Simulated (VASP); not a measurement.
Level of theory: LDA (Ceperley-Alder, Perdew-Zunger), VASP's LDA PAW potentials (set 64) (plane waves; VASP 6.6.1).

The input files of a VASP run:

File KPOINTS:
```
Automatic mesh
0
Gamma
7 7 4
0 0 0
```

POSCAR:
```
Ba(CdP)2
1
    4.3309400431     0.0000000000     0.0000000000
   -2.1654700215     3.7507041723     0.0000000000
    0.0000000000     0.0000000000     7.4062258496
Ba Cd P
1 2 2
Direct
  0.0000000000   0.0000000000   0.0000000000
  0.6666670000   0.3333330000   0.3692502404
  0.3333330000   0.6666670000   0.6307497596
  0.6666670000   0.3333330000   0.7342974927
  0.3333330000   0.6666670000   0.2657025073
```

INCAR:
```
ALGO=Normal
EDIFF=1E-7
ENCUT=400
ISIF=2
ISMEAR=-5
LASPH=T
LCHARG=T
LEFG=T
LMAXMIX=4
LORBIT=11
LREAL=F
LWAVE=F
NEDOS=601
NELM=100
PREC=Accurate
SYSTEM=Ba(CdP)2
```

POTCAR, in this order: Ba_sv Cd P (LDA.64 set). Program: vasp_std.

Output of the run:

OSZICAR:
```
       N       E                     dE             d eps       ncg     rms          rms(c)
DAV:   1     0.261311167683E+03    0.26131E+03   -0.18451E+04  1456   0.127E+03
DAV:   2    -0.476871176608E+01   -0.26608E+03   -0.26103E+03  1614   0.330E+02
DAV:   3    -0.219456027744E+02   -0.17177E+02   -0.17063E+02  1876   0.809E+01
DAV:   4    -0.223274375338E+02   -0.38183E+00   -0.38145E+00  2120   0.971E+00
DAV:   5    -0.223317619616E+02   -0.43244E-02   -0.43229E-02  1918   0.954E-01    0.103E+01
DAV:   6    -0.204283204804E+02    0.19034E+01   -0.67800E+00  1706   0.219E+01    0.851E+00
DAV:   7    -0.203956886312E+02    0.32632E-01   -0.12622E+00  1620   0.561E+00    0.477E+00
DAV:   8    -0.203747810034E+02    0.20908E-01   -0.12144E-01  1800   0.330E+00    0.708E-01
DAV:   9    -0.203709682157E+02    0.38128E-02   -0.22650E-02  1748   0.149E+00    0.142E-01
DAV:  10    -0.203709413212E+02    0.26894E-04   -0.16878E-03  1648   0.228E-01    0.962E-02
DAV:  11    -0.203709122390E+02    0.29082E-04   -0.19554E-04  1948   0.915E-02    0.394E-02
DAV:  12    -0.203709187278E+02   -0.64888E-05   -0.45527E-05  1562   0.396E-02    0.201E-02
DAV:  13    -0.203709187560E+02   -0.28182E-07   -0.30196E-06  1800   0.111E-02    0.963E-03
DAV:  14    -0.203709183108E+02    0.44518E-06   -0.15943E-06  1662   0.885E-03    0.360E-03
DAV:  15    -0.203709183319E+02   -0.21071E-07   -0.21740E-07  1408   0.307E-03
   1 F= -.20370918E+02 E0= -.20370918E+02  d E =0.000000E+00
```

**OUTCAR**
```
------------------------ aborting loop because EDIFF is reached ----------------------------------------
  FORCE on cell =-STRESS in cart. coord.  units (eV):
  Direction    XX          YY          ZZ          XY          YZ          ZX
  --------------------------------------------------------------------------------------
  Total        0.0023813      0.0023813      0.0582084      0.0000000     -0.0000000      0.0000000
  in kB        0.0317132      0.0317132      0.7751835      0.0000000     -0.0000000      0.0000000
  external PRESSURE =       0.2795366 kB  Pullay stress =       0.0000000 kB
  volume of cell :      120.31
      direct lattice vectors                 reciprocal lattice vectors
     4.330940043  0.000000000  0.000000000     0.230896755  0.133308301  0.000000000
    -2.165470022  3.750704172  0.000000000     0.000000000  0.266616602  0.000000000
     0.000000000  0.000000000  7.406225850     0.000000000  0.000000000  0.135021537
 POSITION                                       TOTAL-FORCE (eV/Angst)
 -----------------------------------------------------------------------------------
      0.00000      0.00000      0.00000        -0.000000      0.000000      0.000000
      2.16547      1.25023      2.73475         0.000000      0.000000     -0.021761
     -0.00000      2.50047      4.67148        -0.000000     -0.000000      0.021761
      2.16547      1.25023      5.43837         0.000000     -0.000000     -0.024587
     -0.00000      2.50047      1.96785        -0.000000      0.000000      0.024587
 -----------------------------------------------------------------------------------
    total drift:                                0.000000     -0.000000      0.000000
  FREE ENERGIE OF THE ION-ELECTRON SYSTEM (eV)
  ---------------------------------------------------
  free  energy   TOTEN  =       -20.3709183319 eV

  energy  without entropy=      -20.3709183319  energy(sigma->0) =      -20.37091833

 total charge

# of ion       s       p       d       tot
------------------------------------------
    1        2.016   5.590   0.386   7.992
    2        0.486   0.375   9.503  10.364
    3        0.486   0.375   9.503  10.364
    4        1.039   1.473   0.000   2.512
    5        1.039   1.473   0.000   2.512
--------------------------------------------------
tot          5.066   9.284  19.393  33.743

 Electric field gradients after diagonalization (V/A^2)
 (convention: |V_zz| > |V_xx| > |V_yy|)
----------------------------------------------------------------------
 ion       V_xx      V_yy      V_zz     asymmetry (V_yy - V_xx)/ V_zz
----------------------------------------------------------------------
   1       8.301     8.300   -16.600       0.000
   2     -10.664   -10.659    21.323       0.000
   3     -10.664   -10.659    21.323       0.000
   4       3.509     3.509    -7.017       0.000
   5       3.509     3.509    -7.017       0.000
```
(Selected blocks of OUTCAR.)

The structure comes from a computed database's BaCd2P2 entry (P-3m1); how it stands against other phases isn't given here. It was relaxed first, which changed the volume by -7 %.
